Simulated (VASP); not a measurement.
OSZICAR of a VASP run on TlBr (CsCl type):

### OSZICAR
```
       N       E                     dE             d eps       ncg     rms          rms(c)
DAV:   1     0.947729640046E+02    0.94773E+02   -0.98011E+03   584   0.121E+03
DAV:   2    -0.280549380046E+01   -0.97578E+02   -0.94968E+02   734   0.250E+02
DAV:   3    -0.622178969478E+01   -0.34163E+01   -0.34124E+01   602   0.415E+01
DAV:   4    -0.623924987855E+01   -0.17460E-01   -0.17460E-01   650   0.362E+00
DAV:   5    -0.623941914827E+01   -0.16927E-03   -0.16927E-03   620   0.346E-01    0.323E+00
DAV:   6    -0.605073138814E+01    0.18869E+00   -0.34341E-01   614   0.354E+00    0.188E+00
DAV:   7    -0.603220566843E+01    0.18526E-01   -0.10855E-01   590   0.173E+00    0.925E-01
DAV:   8    -0.603185510336E+01    0.35057E-03   -0.13249E-02   596   0.882E-01    0.144E-01
DAV:   9    -0.603163712582E+01    0.21798E-03   -0.10917E-03   668   0.223E-01    0.570E-02
DAV:  10    -0.603169771373E+01   -0.60588E-04   -0.18791E-04   578   0.824E-02    0.169E-02
DAV:  11    -0.603169111079E+01    0.66029E-05   -0.31246E-05   596   0.415E-02    0.472E-03
DAV:  12    -0.603169150441E+01   -0.39362E-06   -0.22675E-06   574   0.112E-02
   1 F= -.41655458E+01 E0= -.41655458E+01  d E =-.416555E+01
       N       E                     dE             d eps       ncg     rms          rms(c)
DAV:   1    -0.948518687029E+01   -0.34535E+01   -0.65556E+01   560   0.677E+01    0.105E+01
DAV:   2    -0.631870515873E+01    0.31665E+01   -0.72877E+00   560   0.265E+01    0.334E+00
DAV:   3    -0.592488314530E+01    0.39382E+00   -0.14689E+00   566   0.104E+01    0.173E+00
DAV:   4    -0.591998729443E+01    0.48959E-02   -0.24504E-02   572   0.138E+00    0.104E+00
DAV:   5    -0.591865689241E+01    0.13304E-02   -0.66240E-03   584   0.657E-01    0.188E-01
DAV:   6    -0.591876760049E+01   -0.11071E-03   -0.24425E-04   650   0.148E-01    0.733E-02
DAV:   7    -0.591876807703E+01   -0.47655E-06   -0.14516E-05   578   0.346E-02    0.724E-03
DAV:   8    -0.591876862890E+01   -0.55187E-06   -0.73610E-07   346   0.708E-03
   2 F= -.42910138E+01 E0= -.42910138E+01  d E =-.125468E+00
       N       E                     dE             d eps       ncg     rms          rms(c)
DAV:   1    -0.594112026653E+01   -0.22352E-01   -0.18944E-01   560   0.384E+00    0.560E-01
DAV:   2    -0.593264680723E+01    0.84735E-02   -0.16206E-02   560   0.109E+00    0.194E-01
DAV:   3    -0.593132719377E+01    0.13196E-02   -0.48714E-03   560   0.594E-01    0.147E-01
DAV:   4    -0.593129839678E+01    0.28797E-04   -0.10234E-04   572   0.830E-02    0.226E-02
DAV:   5    -0.593129411347E+01    0.42833E-05   -0.30225E-05   614   0.480E-02    0.778E-03
DAV:   6    -0.593129386006E+01    0.25342E-06   -0.11268E-06   322   0.963E-03
   3 F= -.42914874E+01 E0= -.42914874E+01  d E =-.125942E+00
```

Which electronic solver shows in the log?

It is blocked Davidson (ALGO = Normal, or the opening steps of other solvers). The INCAR had ALGO = Normal.

Can the final energy be trusted as converged?

The run converged. It stopped with EDIFF = 1E-6, NELM = 100, NSW = 40 and EDIFFG = -0.02 after 3 ionic steps (PBEsol GGA, plane waves, VASP's PBE PAW potentials (set 64)). Energy and stress use the plane-wave basis of the starting cell.

The compound is TlBr in the CsCl type structure. This run relaxes it under an external pressure of 5 GPa. Symmetry was kept, so distortions that lower it aren't found.
